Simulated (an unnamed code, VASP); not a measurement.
# W (W wire along [110], 5 atoms a period) in two plane-wave programs, part 2 of 2

Aim: how closely do two programs agree when they are given the same cell, functional and k mesh? Of the first pair: The structure shown is the start of the unnamed-code relaxation below; VASP solves that cell, so the two are compared at the walk's first step.

VASP 6.6.1 and the unnamed code.

So far: The structure; the unnamed code: relaxation, PBE; VASP: single point, PBE, start cell, pair 1.

### 3. VASP: single point, PBE, start cell, pair 1 (continued)

Level of this step: PBE; plane waves and PAW (W) (VASP).

Numbers of over 12 decimals in the logs are rounded to 6 here.

Parts of OUTCAR (step 3):

```text
ion  position               nearest neighbor table
   1  0.500  0.500  0.000-   2 2.75   5 2.75   2 2.75   5 2.75   4 3.17   3 3.17   4 3.17   3 3.17

  LATTYP: Found a simple orthorhombic cell.
 ALAT       =     4.4830570000
 B/A-ratio  =     2.2239288949
 C/A-ratio  =     2.5168094004

 Subroutine GETGRP returns: Found  8 space group operations
 (whereof  8 operations were pure point group operations)

The static configuration has the point symmetry D_2h.

 Found     10 irreducible k-points:

   k-points           NKPTS =     10   k-points in BZ     NKDIM =     10   number of bands    NBANDS=     21

   dimension x,y,z NGX =    80 NGY =   84 NGZ =   36
   dimension x,y,z NGXF=   160 NGYF=  168 NGZF=   72

   ENCUT  =  520.0 eV  38.22 Ry    6.18 a.u.  18.54 20.98  8.34*2*pi/ulx,y,z

   NELECT =      30.0000    total number of electrons

 k-points in reciprocal lattice and weights: Automatic mesh
   0.00000000  0.00000000  0.00000000       0.056
   0.00000000  0.00000000  0.05555556       0.111
   0.00000000  0.00000000  0.11111111       0.111
   0.00000000  0.00000000  0.16666667       0.111
   0.00000000  0.00000000  0.22222222       0.111
   0.00000000  0.00000000  0.27777778       0.111
   0.00000000  0.00000000  0.33333333       0.111
   0.00000000  0.00000000  0.38888889       0.111
   0.00000000  0.00000000  0.44444444       0.111
   0.00000000  0.00000000  0.50000000       0.056

 average (electrostatic) potential at core
       1 -47.9128       2 -47.8736       3 -47.8256       4 -47.8277       5 -47.8736

 E-fermi :  -1.7444

 k-point     1 :       0.0000    0.0000    0.0000
  band No.  band energies     occupation
    ...
     12      -2.9684      2.00000
     13      -2.5773      2.00000
     14      -2.0136      1.99088
     15      -1.8379      1.73323
     16      -1.7550      1.10583
     17      -1.4904      0.01237
     18      -1.2933      0.00024
     19      -1.2270      0.00006
     20      -1.0645      0.00000
     21      -0.9015      0.00000

 k-point     2 :       0.0000    0.0000    0.0556
  band No.  band energies     occupation
    ...
     12      -2.9364      2.00000
     13      -2.6546      2.00000
     14      -2.0088      1.98996
     15      -1.7515      1.07097
     16      -1.7409      0.96536
     17      -1.4876      0.01170
     18      -1.2965      0.00026
     19      -1.2185      0.00005
     20      -1.1041      0.00001
     21      -0.8954      0.00000

 k-point     3 :       0.0000    0.0000    0.1111
  band No.  band energies     occupation
    ...
     11      -3.1588      2.00000
     12      -2.8437      2.00000
     13      -2.8110      2.00000
     14      -1.9952      1.98684
     15      -1.7455      1.01162
     16      -1.5264      0.02528
     17      -1.4797      0.01000
     18      -1.3055      0.00031
     19      -1.3021      0.00029
     20      -1.0418      0.00000
    ...

  Total      -15.9389997    -31.3813207    -21.3514172      0.0000000      0.0000000      0.0000000
  in kB      -50.6381274    -99.6983090    -67.8333526      0.0000000      0.0000000      0.0000000
  external PRESSURE =     -72.7232630 kB  Pullay stress =       0.0000000 kB

  energy-cutoff  :      520.00
  volume of cell :      504.31
      direct lattice vectors                 reciprocal lattice vectors
     9.970000000  0.000000000  0.000000000     0.100300903  0.000000000  0.000000000
     0.000000000 11.283000000  0.000000000     0.000000000  0.088628911  0.000000000
     0.000000000  0.000000000  4.483057000     0.000000000  0.000000000  0.223062076

 POSITION                                       TOTAL-FORCE (eV/Angst)
 -----------------------------------------------------------------------------------
      4.98500      5.64153      0.00000         0.000000      0.000000      0.000000
      3.40000      5.64153      2.24153         4.956305      0.000000      0.000000
      4.98500      3.40000      2.24153         0.000000      6.918154      0.000000
      4.98500      7.88306      2.24153         0.000000     -6.918154      0.000000
      6.57000      5.64153      2.24153        -4.956305      0.000000      0.000000
 -----------------------------------------------------------------------------------
    total drift:                                0.000000     -0.017309      0.000181

  FREE ENERGIE OF THE ION-ELECTRON SYSTEM (eV)
  ---------------------------------------------------
  free  energy   TOTEN  =       -45.2181424929 eV

  energy  without entropy=      -45.1255755666  energy(sigma->0) =      -45.17185903

 total charge
# of ion       s       p       d       tot
------------------------------------------
    1        0.625   0.455   3.765   4.845
    2        0.673   0.263   3.918   4.855
    3        0.664   0.152   3.814   4.630
    4        0.664   0.152   3.814   4.630
    5        0.673   0.263   3.918   4.855
--------------------------------------------------
tot          3.299   1.285  19.230  23.814

[... 3 further parts left out ...]
```

### 4. Comparison

Known differences besides the potentials themselves: the data sets hold 70 valence electrons in the unnamed code (on its default PAW (the set named soft_2) files) and 30 in VASP; the cutoff is 420 eV in the unnamed code and 520 eV in VASP. Total energies have different zeros and are not compared.

Forces (eV/Å; atoms numbered as in POSCAR):

```
atom       unnamed x, y, z          VASP x, y, z
  W1   0.000, 0.000, 0.000   0.000, 0.000, 0.000
  W2   4.681, 0.000, 0.000   4.956, 0.000, 0.000
  W3   0.000, 6.740, 0.000   0.000, 6.918, 0.000
  W4  0.000, -6.740, 0.000  0.000, -6.918, 0.000
  W5  -4.681, 0.000, 0.000  -4.956, 0.000, 0.000
```

The forces differ by 120 meV/Å r.m.s., which is 3.9 % of the r.m.s. force of 3.108 eV/Å (both taken over all components).

### 5. The unnamed code: relaxation, PBE

This run makes the geometry at which the two programs are then compared. The cell compared in this pair holds 462.57 Å³, against 504.31 Å³ for the pair before.

The structure compared here is the end of the unnamed-code relaxation.

This is the run of step 2 again, met here at its other cell.

### 6. VASP: single point, PBE, cell relaxed in part, pair 2

The same cell, functional, mesh and smearing now go to VASP, with its own data sets.

The input, INCAR:

```
SYSTEM = W
PREC = Accurate
ENCUT = 600
EDIFF = 1E-06
NELM = 120
ISMEAR = -1
SIGMA = 0.05
LREAL = .FALSE.
ALGO = Normal
GGA = PE
NBANDS = 21
LASPH = .TRUE.
LORBIT = 11
LWAVE = .FALSE.
LCHARG = .FALSE.
ISIF = 2
GGA_COMPAT = .FALSE.
KPAR = 2
```

The input, POSCAR:

```
W
1.0
    9.9700000000      0.0000000000      0.0000000000
    0.0000000000     11.2830000000      0.0000000000
    0.0000000000      0.0000000000      4.1120214341
W
5
Direct
    0.5000000000      0.5000025260      0.0000000000
    0.3476185265      0.5000025260      0.5000000000
    0.5000000000      0.3333626414      0.5000000000
    0.5000000000      0.6666424106      0.5000000000
    0.6523814735      0.5000025260      0.5000000000
```

The input, KPOINTS:

```
Automatic mesh
0
Gamma
1 1 18
0 0 0
```

Potentials, in the order of the species: W (PBE family, release 64).

Command:

```sh
> mpirun -np 2 vasp_std
```

Log:

```text
[... set-up lines as in an earlier step ...]
 entering main loop
       N       E                     dE             d eps       ncg     rms          rms(c)
DAV:   1     0.154442144053E+03    0.15444E+03   -0.96382E+03   420   0.113E+03
DAV:   2    -0.196060406863E+02   -0.17405E+03   -0.15969E+03   683   0.168E+02
DAV:   3    -0.551125102322E+02   -0.35506E+02   -0.34363E+02   585   0.824E+01
DAV:   4    -0.573031978669E+02   -0.21907E+01   -0.21256E+01   712   0.205E+01
[...]
DAV:  19    -0.501218187150E+02   -0.17781E-04   -0.17447E-05   643   0.179E-02    0.410E-03
DAV:  20    -0.501218211509E+02   -0.24358E-05   -0.23416E-06   520   0.731E-03    0.309E-03
DAV:  21    -0.501218219847E+02   -0.83379E-06   -0.11050E-06   435   0.461E-03
   1 F= -.50121822E+02 E0= -.50083527E+02  d E =-.765897E-01
```

Hardware: 2 MPI ranks of Intel Xeon Platinum 8375C at 2.90GHz (Ice Lake), shared host.

Parts of OUTCAR (step 6):

```text
  Total       -2.1107184     -2.7551343     -1.6524346      0.0000000      0.0000000     -0.0000000
  in kB       -7.3108144     -9.5428532     -5.7234745      0.0000000      0.0000000     -0.0000000
  external PRESSURE =      -7.5257141 kB  Pullay stress =       0.0000000 kB

 POSITION                                       TOTAL-FORCE (eV/Angst)
 -----------------------------------------------------------------------------------
      4.98500      5.64153      0.00000         0.000000      0.000000      0.000000
      3.46576      5.64153      2.05601         0.739076      0.000000      0.000000
      4.98500      3.76133      2.05601         0.000000      0.739929      0.000000
      4.98500      7.52173      2.05601         0.000000     -0.739929      0.000000
      6.50424      5.64153      2.05601        -0.739076      0.000000     -0.000000
 -----------------------------------------------------------------------------------
    total drift:                                0.000000     -0.019576      0.000000

  FREE ENERGIE OF THE ION-ELECTRON SYSTEM (eV)
  ---------------------------------------------------
  free  energy   TOTEN  =       -50.1218219847 eV

  energy  without entropy=      -50.0452322976  energy(sigma->0) =      -50.08352714

[... 1 part as in an earlier step ...]

[... 2 further parts left out ...]
[key lines of the parts left out:]
E-fermi :  -1.1686
```

### 7. Differences

What differs besides the data sets and the points named for the pairs above, as far as they apply: the data sets hold 70 valence electrons in the unnamed code (on its default PAW (the set named soft_2) files) and 30 in VASP; the cutoff is 420 eV in the unnamed code and 600 eV in VASP; the unnamed code's pressure holds a Pulay correction, VASP's none. Total energies have different zeros and are not compared.

The two programs side by side:

```
      quantity  unnamed  VASP  difference
pressure (GPa)    0.02  -0.75       +0.77
```

Forces (eV/Å; atoms numbered as in POSCAR):

```
atom       unnamed x, y, z          VASP x, y, z
  W1   0.000, 0.000, 0.000   0.000, 0.000, 0.000
  W2  -0.001, 0.000, 0.000   0.739, 0.000, 0.000
  W3   0.000, 0.000, 0.000   0.000, 0.740, 0.000
  W4   0.000, 0.000, 0.000  0.000, -0.740, 0.000
  W5   0.001, 0.000, 0.000  -0.739, 0.000, 0.000
```

The forces differ by 382 meV/Å r.m.s., where the r.m.s. force is 0.001 eV/Å in the unnamed code and 0.382 eV/Å in VASP: the atoms lie near their places of rest in the unnamed code, so a percentage would say little (all taken over all components).

### 8. Outcome

```
r.m.s. force difference (single point, PBE, start cell, pair 1)           : 3.9 % of the r.m.s. force
r.m.s. force difference (single point, PBE, cell relaxed in part, pair 2) : 100 % of the r.m.s. force
difference in pressure (single point, PBE, cell relaxed in part, pair 2)  : 0.77 GPa
```

What this shows: The r.m.s. force difference is 100 % of the r.m.s. force (single point, PBE, cell relaxed in part, pair 2), beyond the 3 % picked in this series as the mark of a large difference. The data sets hold unlike numbers of valence electrons (70 in the unnamed code and 30 in VASP), so part of the differences may come from the potentials. What causes the difference of the single point, PBE, start cell, pair 1 pair stays open here. What causes the difference of the single point, PBE, cell relaxed in part, pair 2 pair stays open here. Such differences can come from data sets, numerical settings and the points named under the comparisons, not from the functional's error against experiment.

[Lines on the potential files, build, host, timing and source positions are cut from VASP's logs without a mark.]

[Logs are printed without paths, hosts, clocks, repeated set-up lines and the standing remarks that a program may print on its own settings, such as how far it seeks lower states.]

[Hosts, paths, dates, database ids (printed as entryN), source tags and the programs' standing remarks are cut or masked in the printed files.]

[VASP runs that did not converge can be left out without a line of their own.]
